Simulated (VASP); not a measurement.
# Ac (Im-3m) in VASP: single point with PBEsol

Aim: the single point of Ac with PBEsol.

Everything below comes from runs of VASP 6.6.1. Logs are shortened: lines on timing, memory, paths and dates and some standing lists are left out, and cuts for length are marked.

## 1. The cell of the first run

It takes space group Im-3m (No. 229, cubic). The conventional cell has a = 4.215 Å, b = 4.215 Å, c = 4.215 Å, α = 90.00°, β = 90.00°, γ = 90.00°. Within 4.8 Å of Ac (site symmetry m-3m) lie 14 Ac at 3.65 to 4.22 Å.

This isn't the form of Ac at room conditions, which is fcc.

## 2. Single point, PBEsol

Contents of INCAR:

```
SYSTEM = Ac
PREC = Accurate ; ENCUT = 500
EDIFF = 1E-6 ; ISMEAR = -1
SIGMA = 0.13605693000000002 ; LREAL = .False.
LASPH = .True. ; NELM = 200
ALGO = Normal ; ISIF = 2
LWAVE = .False. ; LCHARG = .True.
GGA = PS ; LELF = .True.
LVHAR = .True. ; NBANDS = 12
GGA_COMPAT = .False. ; LMAXMIX = 6
```

Contents of KPOINTS:

```
regular mesh
0
Gamma
  11 11 11
  0 0 0
```

Contents of POSCAR:

```
Ac
1.0
   -2.1075502967      2.1075502967      2.1075502967
    2.1075502967     -2.1075502967      2.1075502967
    2.1075502967      2.1075502967     -2.1075502967
Ac
1
Direct
    0.0000000000      0.0000000000      0.0000000000
```

Potentials or basis: VASP PAW PBE potentials, release 64 (Ac).

The run is started by

```console
$ cat potpaw_PBE.64/Ac/POTCAR > POTCAR
$ mpirun -np 1 vasp_std > vasp.out
```

OUTCAR:

```text
SYSTEM = Ac
   PREC = Accurate
   ENCUT = 500
   EDIFF = 1E-6
   ISMEAR = -1
   LREAL = .False.
   LASPH = .True.
   NELM = 200
   ISIF = 2
   GGA = PS

 ion  position               nearest neighbor table
   1  0.000  0.000  0.000-

  LATTYP: Found a body centered cubic cell.
 ALAT       =     4.2151005934

  Lattice vectors:

 A1 = (  -2.1075502967,   2.1075502967,   2.1075502967)
 A2 = (   2.1075502967,  -2.1075502967,   2.1075502967)
 A3 = (   2.1075502967,   2.1075502967,  -2.1075502967)

Analysis of symmetry for initial positions (statically):
=====================================================================
 Subroutine PRICEL returns:
 Original cell was already a primitive cell.

 Routine SETGRP: Setting up the symmetry group for a
 body centered cubic supercell.

 Subroutine GETGRP returns: Found 48 space group operations
 (whereof 48 operations were pure point group operations)
 out of a pool of 48 trial point group operations.

The static configuration has the point symmetry O_h .

Analysis of symmetry for dynamics (positions and initial velocities):
=====================================================================
 Subroutine PRICEL returns:
 Original cell was already a primitive cell.

 Routine SETGRP: Setting up the symmetry group for a
 body centered cubic supercell.

 Subroutine GETGRP returns: Found 48 space group operations
 (whereof 48 operations were pure point group operations)
 out of a pool of 48 trial point group operations.

The dynamic configuration has the point symmetry O_h .

 Subroutine INISYM returns: Found 48 space group operations
 (whereof 48 operations are pure point group operations),
 and found     1 'primitive' translations

----------------------------------------------------------------------------------------

                                     Primitive cell

  volume of cell :      37.4450

  direct lattice vectors                    reciprocal lattice vectors
    -2.107550297  2.107550297  2.107550297     0.000000000  0.237242262  0.237242262
     2.107550297 -2.107550297  2.107550297     0.237242262  0.000000000  0.237242262
     2.107550297  2.107550297 -2.107550297     0.237242262  0.237242262  0.000000000

  length of vectors
     3.650384193  3.650384193  3.650384193     0.335511225  0.335511225  0.335511225

  position of ions in fractional coordinates (direct lattice)
     0.000000000  0.000000000  0.000000000
[... 81 lines left out ...]
   NFREE  =      0    steps in history (QN), initial steepest desc. (CG)
   ISIF   =      2    stress and relaxation
   ISYM   =      2    0-nonsym 1-usesym 2-fastsym
   POTIM  = 0.5000    time-step for ionic-motion
   TEBEG  =    0.0;   TEEND  =   0.0 temperature during run
   PSTRESS=    0.0 pullay stress
   NELECT =      11.0000    total number of electrons
   NUPDOWN=      -1.0000    fix difference up-down
   EMIN   =  10.00;   EMAX   =-10.00  energy-range for DOS
   EFERMI =   0.00;   METHOD = LEGACY
   ISMEAR =    -1;   SIGMA  =   0.14  broadening in eV -4-tet -1-fermi 0-gaus
   EFERMI_NEDOS =   21; number of points for ismear=-14 and -15
   IALGO  =     38    algorithm
   IMIX   =      4    mixing-type and parameters
     AMIX     =   0.40;   BMIX     =  1.00
     AMIX_MAG =   1.60;   BMIX_MAG =  1.00
  volume/ion in A,a.u.               =      37.44       252.69
  Fermi-wavevector in a.u.,A,eV,Ry     =   1.088281  2.056553 16.114140  1.184356
  Thomas-Fermi vector in A             =   2.224459
   LORBIT       =      0    0 simple, 1 ext, 2 COOP (PROOUT), +10 PAW based schemes
   GGA     = PS    functional components
   LHFCALC =     F    Hartree Fock is set to
   AEXX    =    0.0000 exact exchange contribution
   IVDW    =     0    specifies the selected vdW correction
   LEPSILON=     F    determine dielectric tensor
   LRPA    =     F    only Hartree local field effects (RPA)
 non-spin polarized calculation
  energy-cutoff  :      500.00
  volume of cell :       37.44
 maximum number of plane-waves:       964
   NGX = 13   NGY = 13   NGZ = 13

 number of electron      10.9999999 magnetization

 Free energy of the ion-electron system (eV)
  ---------------------------------------------------
  ext. energy  EPLUGINS =         0.00000000
  ---------------------------------------------------
  free energy    TOTEN  =        -4.35089776 eV

  energy without entropy =       -4.22413569  energy(sigma->0) =       -4.28751673

 E-fermi :   7.5180     XC(G=0): -10.2912

 val. band max:        7.5027788314   @ k =   0.2727   0.1818   0.0000
 cond. band min:       7.5286733542   @ k =   0.2727   0.1818   0.1818
 fundamental gap:      0.0258945228
 Fermi energy:         7.5179988822

 k-point     1 :       0.0000    0.0000    0.0000
  band No.  band energies     occupation
      1     -27.8097      2.00000
      2      -6.5450      2.00000
      3      -6.5450      2.00000
      4      -6.5450      2.00000
      5       3.2330      2.00000
      6       9.2681      0.00001
      7       9.2681      0.00001
      8       9.2681      0.00001
      9      10.7195      0.00000
     10      10.7195      0.00000
     11      10.7195      0.00000
     12      11.8788      0.00000
[... 331 lines left out ...]
 k-point    24 :       0.3636    0.1818    0.0909
  band No.  band energies     occupation
      1     -27.5857      2.00000
      2      -8.3707      2.00000
      3      -7.5856      2.00000
      4      -6.9642      2.00000
      5       6.5237      1.99866
      6       7.5720      0.80420
      7       9.5804      0.00000
      8      11.3041      0.00000
      9      11.8364      0.00000
     10      12.2442      0.00000
     11      12.5158      0.00000
     12      13.2277      0.00000

 [... further k-points ...]

------------------------ aborting loop because EDIFF is reached ----------------------------------------

  FORCE on cell =-STRESS in cart. coord.  units (eV):
  Direction    XX          YY          ZZ          XY          YZ          ZX
  --------------------------------------------------------------------------------------
  -------------------------------------------------------------------------------------
  Total        1.1551372      1.1551372      1.1551372      0.0000000      0.0000000      0.0000000
  in kB       49.4254145     49.4254145     49.4254145      0.0000000      0.0000000      0.0000000
  external PRESSURE =      49.4254145 kB  Pullay stress =       0.0000000 kB

 VOLUME and BASIS-vectors are now :
 -----------------------------------------------------------------------------
  energy-cutoff  :      500.00
  volume of cell :       37.44
      direct lattice vectors                 reciprocal lattice vectors
    -2.107550297  2.107550297  2.107550297     0.000000000  0.237242262  0.237242262
     2.107550297 -2.107550297  2.107550297     0.237242262  0.000000000  0.237242262
     2.107550297  2.107550297 -2.107550297     0.237242262  0.237242262  0.000000000

 POSITION                                       TOTAL-FORCE (eV/Angst)
 -----------------------------------------------------------------------------------
      0.00000      0.00000      0.00000        -0.000000     -0.000000     -0.000000
 -----------------------------------------------------------------------------------
    total drift:                                0.000000      0.000000     -0.000000

  FREE ENERGIE OF THE ION-ELECTRON SYSTEM (eV)
  ---------------------------------------------------
  free  energy   TOTEN  =        -4.3508977610 eV

  energy  without entropy=       -4.2241356931  energy(sigma->0) =       -4.28751673
```

It took 35 s on 1 thread of Intel Xeon Platinum 8259CL at 2.50GHz (Skylake/Cascade Lake), shared host; peak memory 0.18 GiB.

What came out:

```yaml
Free_energy: -4.3509 eV
Pressure: 4.9 GPa
Band_gap_on_the_k_mesh: zero (an odd number of electrons rules out a gap without spin polarisation)
```

Caveat: the cell stands under pressure; the PAW data sets were made with another functional, which shifts forces and pressure a little; spin-orbit coupling is left out, which moves the levels of the heavy elements.

The gap in the log of VASP goes by the Fermi energy; the results here count the filled bands.